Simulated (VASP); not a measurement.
**A VASP 6.6.1 single-point calculation on LaAs**

INCAR

```
GGA = PE
EDIFF = 1E-7
SIGMA = 0.02
NBANDS = 15
NSW = 0
NELM = 120
IBRION = -1
LWAVE = .FALSE.
ISYM = 1
ISIF = 2
PREC = Accurate
ENCUT = 520
ISMEAR = -1
LASPH = .TRUE.
LREAL = .FALSE.
LCHARG = .FALSE.
```

KPOINTS

```
KPOINTS created by Atomic Simulation Environment
0
Gamma
6 6 6
0 0 0
```

POSCAR

```
La As
 1.0000000000000000
     0.2467215174000000    3.4768464997000001    3.4768464997000001
     3.4768464997000001    0.2467215174000000    3.4768464997000001
     3.4768464997000001    3.4768464997000001    0.2467215174000000
 La  As
   1   1
Cartesian
  0.0497121604738054  0.0497121604738054  0.0497121604738054
  1.7503914687261943  1.7503914687261943  1.7503914687261941
```

The recommended PBE PAW datasets give the neutral cell 16 valence electrons.

Command

```
mpirun -np 1 vasp_std
```

**Question.** Predict the outcome of this run.

**Answer.** It converged. Results: gap between bands v and c on the k mesh 1.37 eV; least direct gap on the k mesh 1.40 eV; pressure 1.7 GPa; largest force 0.02 eV/Å. Band v is the last that the valence electrons fill when counted band by band, and c is the next.

OSZICAR

```
N       E                     dE             d eps       ncg     rms          rms(c)
DAV:   1     0.139271347979E+03    0.13927E+03   -0.56137E+03   960   0.123E+03
DAV:   2     0.437927741968E+01   -0.13489E+03   -0.12440E+03  1222   0.189E+02
DAV:   3    -0.114841151555E+02   -0.15863E+02   -0.15487E+02  1371   0.104E+02
DAV:   4    -0.123250902254E+02   -0.84098E+00   -0.83815E+00  1786   0.191E+01
DAV:   5    -0.123518255372E+02   -0.26735E-01   -0.26728E-01  1279   0.320E+00    0.396E+00
DAV:   6    -0.117246686425E+02    0.62716E+00   -0.17315E+00  1466   0.531E+00    0.223E+00
DAV:   7    -0.116613641064E+02    0.63305E-01   -0.31468E-01  1657   0.295E+00    0.107E+00
DAV:   8    -0.116731042945E+02   -0.11740E-01   -0.54002E-02  1672   0.204E+00    0.327E-01
DAV:   9    -0.116752547028E+02   -0.21504E-02   -0.95712E-03  1850   0.101E+00    0.130E-01
DAV:  10    -0.116753508189E+02   -0.96116E-04   -0.12140E-03  1288   0.186E-01    0.633E-02
DAV:  11    -0.116755018577E+02   -0.15104E-03   -0.30134E-04  1432   0.111E-01    0.116E-02
DAV:  12    -0.116755024080E+02   -0.55024E-06   -0.24534E-05  1638   0.396E-02    0.515E-03
DAV:  13    -0.116755069373E+02   -0.45294E-05   -0.12050E-05  1583   0.240E-02    0.342E-03
DAV:  14    -0.116755070528E+02   -0.11544E-06   -0.18426E-06  1548   0.139E-02    0.952E-04
DAV:  15    -0.116755071383E+02   -0.85558E-07   -0.11297E-07  1147   0.262E-03
   1 F= -.11675507E+02 E0= -.11675507E+02  d E =-.808453E-11
```

On sound settings PBE gives a gap of 1.37 eV on its mesh and a pressure of 1.7 GPa for the intended cell.

Time and hardware: the VASP run behind this (2 atoms in its input) took 64 s of wall time on one MPI rank of Intel Xeon Platinum 8488C. The host was shared with other jobs, which can slow a run.
